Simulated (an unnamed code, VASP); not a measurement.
# Cross-check of TeWS between VASP and the unnamed code, part 2 of 2

One calculation is typed for both programs; each brings its own data sets. How far apart do they land? Of the first pair: The structure shown is the start of the unnamed-code relaxation below; VASP solves that cell, so the two are compared at the walk's first step.

VASP 6.6.1 and the unnamed code, in part a development build.

So far: Set-up; the unnamed code: relaxation, PBE with D3(BJ); VASP: single point, PBE with D3(BJ), start cell, pair 1.

## Step 3: VASP: single point, PBE with D3(BJ), start cell, pair 1 (continued)

Level of this step: PBE with D3(BJ), no spin polarisation; plane waves and PAW (W, S, Te) (VASP).

Numbers of over 12 decimals in the logs are rounded to 6 here.

Parts of OUTCAR (step 3):

```text
ion  position               nearest neighbor table
   1  0.333  0.667  0.431-   3 2.58   3 2.58   5 2.58   5 2.58   3 2.58   5 2.58
   2  0.667  0.333  0.569-   6 2.58   6 2.58   4 2.58   4 2.58   6 2.58   4 2.58
   3  0.667  0.333  0.466-   1 2.58   1 2.58   1 2.58
   4  0.333  0.667  0.605-   2 2.58   2 2.58   2 2.58
   5  0.667  0.333  0.395-   1 2.58   1 2.58   1 2.58
   6  0.333  0.667  0.534-   2 2.58   2 2.58   2 2.58

  LATTYP: Found a hexagonal cell.
 ALAT       =     3.3675000000
 C/A-ratio  =    13.9569413512

 Subroutine GETGRP returns: Found  6 space group operations
 (whereof  6 operations were pure point group operations)

The static configuration has the point symmetry C_3v.

 Found     12 irreducible k-points:

   k-points           NKPTS =     12   k-points in BZ     NKDIM =     12   number of bands    NBANDS=     24

   dimension x,y,z NGX =    28 NGY =   28 NGZ =  350
   dimension x,y,z NGXF=    56 NGYF=   56 NGZF=  700

   ENCUT  =  520.0 eV  38.22 Ry    6.18 a.u.   6.26  6.26 87.39*2*pi/ulx,y,z

   NELECT =      36.0000    total number of electrons

 k-points in reciprocal lattice and weights: Automatic mesh
   0.00000000  0.00000000  0.00000000       0.012
   0.11111111  0.00000000  0.00000000       0.074
   0.22222222  0.00000000  0.00000000       0.074
   0.33333333  0.00000000  0.00000000       0.074
   0.44444444  0.00000000  0.00000000       0.074
   0.11111111  0.11111111  0.00000000       0.074
   0.22222222  0.11111111  0.00000000       0.148
   0.33333333  0.11111111  0.00000000       0.148
   0.44444444  0.11111111  0.00000000       0.074
   0.22222222  0.22222222  0.00000000       0.074
   0.33333333  0.22222222  0.00000000       0.148
   0.33333333  0.33333333  0.00000000       0.025

 dipolmoment           0.000000      0.000000      0.089966 electrons x Angstroem

 average (electrostatic) potential at core
       1 -48.0138       2 -47.3681       3 -93.7410       4 -93.0419       5 -96.5828
       6 -95.9414

 E-fermi :  -1.3530

 k-point     1 :       0.0000    0.0000    0.0000
  band No.  band energies     occupation
    ...
     14      -3.3849      2.00000
     15      -2.8526      2.00000
     16      -2.8526      2.00000
     17      -2.6388      2.00000
     18      -1.7344      2.00000
     19      -0.2903      0.00000
     20      -0.2903      0.00000
     21       0.4135      0.00000
     22       0.4135      0.00000
     23       1.8062      0.00000
    ...

 k-point     2 :       0.1111    0.0000    0.0000
  band No.  band energies     occupation
    ...
     14      -3.4252      2.00000
     15      -3.1154      2.00000
     16      -2.9130      2.00000
     17      -2.5834      2.00000
     18      -1.9400      2.00000
     19      -0.3764      0.00000
     20      -0.2307      0.00000
     21       0.2099      0.00000
     22       0.4755      0.00000
     23       1.1205      0.00000
    ...

 k-point     3 :       0.2222    0.0000    0.0000
  band No.  band energies     occupation
    ...
     14      -3.7266      2.00000
     15      -3.3112      2.00000
     16      -3.1503      2.00000
     17      -2.9630      2.00000
     18      -2.4377      2.00000
     19      -0.4809      0.00000
     20      -0.2814      0.00000
     21       0.1707      0.00000
     22       0.4223      0.00000
     23       0.4880      0.00000
    ...

 Edisp (eV)   -2.45035

  Total       0.43184     0.43184     2.41202     0.00000     0.00000     0.00000
  in kB       1.49896     1.49896     8.37235     0.00000     0.00000     0.00000
  external pressure =        3.79 kB  Pullay stress =        0.00 kB

  energy-cutoff  :      520.00
  volume of cell :      461.58
      direct lattice vectors                 reciprocal lattice vectors
     3.367500000  0.000000000  0.000000000     0.296956199  0.171447715  0.000000000
    -1.683750000  2.916341000  0.000000000     0.000000000  0.342895430  0.000000000
     0.000000000  0.000000000 47.000000000     0.000000000  0.000000000  0.021276596

 POSITION                                       TOTAL-FORCE (eV/Angst)
 -----------------------------------------------------------------------------------
      0.00000      1.94423     20.23500        -0.000000      0.000000      5.754036
      1.68375      0.97211     26.76500         0.000000      0.000000      5.756448
      1.68375      0.97211     21.92500         0.000000      0.000000     -2.381480
      0.00000      1.94423     28.45500        -0.000000     -0.000000     -2.485815
      1.68375      0.97211     18.54500        -0.000000     -0.000000     -3.287219
      0.00000      1.94423     25.07500        -0.000000      0.000000     -3.355969
 -----------------------------------------------------------------------------------
    total drift:                               -0.000000     -0.000000      0.000190

  FREE ENERGIE OF THE ION-ELECTRON SYSTEM (eV)
  ---------------------------------------------------
  free  energy   TOTEN  =       -43.9549297120 eV

  energy  without entropy=      -43.9549297117  energy(sigma->0) =      -43.95492971

 vacuum level on the upper side and lower side of the slab         4.098         2.440

 total charge
# of ion       s       p       d       tot
------------------------------------------
    1        0.534   0.590   4.194   5.318
    2        0.535   0.591   4.190   5.316
    3        1.365   2.266   0.000   3.631
    4        1.364   2.264   0.000   3.627
    5        1.380   2.103   0.101   3.584
    6        1.383   2.095   0.103   3.581
--------------------------------------------------
tot          6.561   9.908   8.588  25.056

[... 3 further parts left out ...]
```

This run has no spin polarisation, so a moment on W, if there is one, isn't seen. The data set W keeps the semicore shell frozen, which is cheaper and a little less accurate.

## Step 4: Side by side

Known differences besides the potentials themselves: the unnamed code cuts the interaction across the vacuum, VASP repeats the sheet with a dipole correction (LDIPOL); the data sets hold 72 valence electrons in the unnamed code (on its PAW soft_1 files) and 36 in VASP; the cutoff is 420 eV in the unnamed code and 520 eV in VASP. Total energies have different zeros and are not compared.

Forces (eV/Å; atoms numbered as in POSCAR):

```tsv
atom	unnamed code x, y, z	VASP x, y, z
W1	0.000, 0.000, 5.789	0.000, 0.000, 5.754
W2	0.000, 0.000, 5.791	0.000, 0.000, 5.756
S3	0.000, 0.000, -2.327	0.000, 0.000, -2.381
S4	0.000, 0.000, -2.428	0.000, 0.000, -2.486
Te5	0.000, 0.000, -3.379	0.000, 0.000, -3.287
Te6	0.000, 0.000, -3.446	0.000, 0.000, -3.356
```

The forces differ by 38 meV/Å r.m.s., which is 1.6 % of the r.m.s. force of 2.359 eV/Å (both taken over all components). Where the cell holds vacuum, a pressure given here is an average over it and none of the material.

## Step 5: unnamed code: relaxation, PBE with D3(BJ)

This run makes the geometry at which the two programs are then compared.

The structure compared here is the end of the unnamed-code relaxation.

This is the run of step 2 again, met here at its other cell.

## Step 6: VASP: single point, PBE with D3(BJ), relaxed cell, pair 2

The same cell, functional, mesh and smearing now go to VASP, with its own data sets.

File INCAR:

```
SYSTEM = TeWS
PREC = Accurate
ENCUT = 520
EDIFF = 1E-06
NELM = 120
ISMEAR = -1
SIGMA = 0.02
LREAL = .FALSE.
ALGO = Normal
GGA = PE
IVDW = 12
NBANDS = 24
LASPH = .TRUE.
LORBIT = 11
LWAVE = .FALSE.
LCHARG = .FALSE.
ISIF = 2
LDIPOL = .TRUE.
IDIPOL = 3
DIPOL = 0.5 0.5 0.5
LVHAR = .TRUE.
GGA_COMPAT = .FALSE.
NELMDL = -8
KPAR = 2
```

File POSCAR:

```
TeWS
1.0
    3.3247462306      0.0000000000      0.0000000000
   -1.6623731153      2.8793146969      0.0000000000
    0.0000000000      0.0000000000     47.0000000000
W S Te
2 2 2
Direct
    0.3333333333      0.6666666667      0.4341527724
    0.6666666667      0.3333333333      0.5719632262
    0.6666666667      0.3333333333      0.4658252170
    0.3333333333      0.6666666667      0.6036415305
    0.6666666667      0.3333333333      0.3933289673
    0.3333333333      0.6666666667      0.5310882866
```

File KPOINTS:

```
Automatic mesh
0
Gamma
9 9 1
0 0 0
```

The projector-augmented-wave data sets are W, S and Te (PBE family, release 64).

Run with:

```sh
> mpirun -np 2 vasp_std
```

The program printed:

```text
[... set-up lines as in an earlier step ...]
 entering main loop
       N       E                     dE             d eps       ncg     rms          rms(c)
DAV:   1     0.278217063653E+03    0.27822E+03   -0.11751E+04   576   0.109E+03
DAV:   2    -0.407276076874E+01   -0.28229E+03   -0.27207E+03   896   0.201E+02
DAV:   3    -0.434905817270E+02   -0.39418E+02   -0.39125E+02   752   0.871E+01
DAV:   4    -0.449072716099E+02   -0.14167E+01   -0.14093E+01   840   0.201E+01
[...]
DAV:  28    -0.426706093394E+02   -0.65582E-05   -0.80162E-08   512   0.125E-03    0.813E-04
DAV:  29    -0.426706168759E+02   -0.75365E-05   -0.17055E-07   512   0.150E-03    0.534E-04
DAV:  30    -0.426706177795E+02   -0.90360E-06   -0.52427E-08   512   0.705E-04
   1 F= -.45196779E+02 E0= -.45196703E+02  d E =-.151564E-03
```

Parts of OUTCAR (step 6):

```text
 Edisp (eV)   -2.52616

  Total      -0.45467    -0.45467    -0.49738     0.00000     0.00000     0.00000
  in kB      -1.61905    -1.61905    -1.77115     0.00000     0.00000     0.00000
  external pressure =       -1.67 kB  Pullay stress =        0.00 kB

 POSITION                                       TOTAL-FORCE (eV/Angst)
 -----------------------------------------------------------------------------------
     -0.00000      1.91954     20.40518         0.000000     -0.000000     -0.012588
      1.66237      0.95977     26.88227         0.000000     -0.000000     -0.010634
      1.66237      0.95977     21.89379        -0.000000     -0.000000     -0.055842
     -0.00000      1.91954     28.37115         0.000000      0.000000     -0.062159
      1.66237      0.95977     18.48646        -0.000000      0.000000      0.070638
     -0.00000      1.91954     24.96115        -0.000000     -0.000000      0.070584
 -----------------------------------------------------------------------------------
    total drift:                                0.000000     -0.000000      0.000185

  FREE ENERGIE OF THE ION-ELECTRON SYSTEM (eV)
  ---------------------------------------------------
  free  energy   TOTEN  =       -45.1967785811 eV

  energy  without entropy=      -45.1966270172  energy(sigma->0) =      -45.19670280

[... 1 part as in an earlier step ...]

[... 2 further parts left out ...]
[key lines of the parts left out:]
E-fermi :  -1.0184
```

## Step 7: Side by side

What differs besides the data sets and the points named for the pairs above, as far as they apply: the data sets hold 72 valence electrons in the unnamed code (on its PAW soft_1 files) and 36 in VASP. Total energies have different zeros and are not compared.

Forces (eV/Å; atoms numbered as in POSCAR):

```tsv
atom	unnamed code x, y, z	VASP x, y, z
W1	0.000, 0.000, 0.001	0.000, 0.000, -0.013
W2	0.000, 0.000, 0.000	0.000, 0.000, -0.011
S3	0.000, 0.000, 0.003	0.000, 0.000, -0.056
S4	0.000, 0.000, 0.000	0.000, 0.000, -0.062
Te5	0.000, 0.000, -0.003	0.000, 0.000, 0.071
Te6	0.000, 0.000, -0.001	0.000, 0.000, 0.071
```

The forces differ by 32 meV/Å r.m.s., where the r.m.s. force is 0.001 eV/Å in the unnamed code and 0.031 eV/Å in VASP: the atoms lie near their places of rest in the unnamed code, so a percentage would say little (all taken over all components). Where the cell holds vacuum, a pressure given here is an average over it and none of the material.

## Step 8: Summary of results

| Quantity | Value |
| --- | --- |
| r.m.s. force difference (single point, PBE with D3(BJ), start cell, pair 1) | 1.6 % of the r.m.s. force |
| r.m.s. force difference (single point, PBE with D3(BJ), relaxed cell, pair 2) | 32 meV/Å |

**Reading.** The r.m.s. force difference is 32 meV/Å (single point, PBE with D3(BJ), relaxed cell, pair 2), beyond the 12 meV/Å picked in this series as the mark of a large difference. The data sets hold unlike numbers of valence electrons (72 in the unnamed code and 36 in VASP), so part of the differences may come from the potentials. What causes the difference of the single point, PBE with D3(BJ), relaxed cell, pair 2 pair stays open here. How closely two codes agree says nothing of how well the functional describes the real material.

[Lines on the potential files, build, host, timing and source positions are cut from VASP's logs without a mark.]

[Logs are printed without paths, hosts, clocks, repeated set-up lines and the standing remarks that a program may print on its own settings, such as how far it seeks lower states.]

[Hosts, paths, dates, database ids (printed as entryN), source tags and the programs' standing remarks are cut or masked in the printed files.]

[VASP runs that did not converge can be left out without a line of their own.]
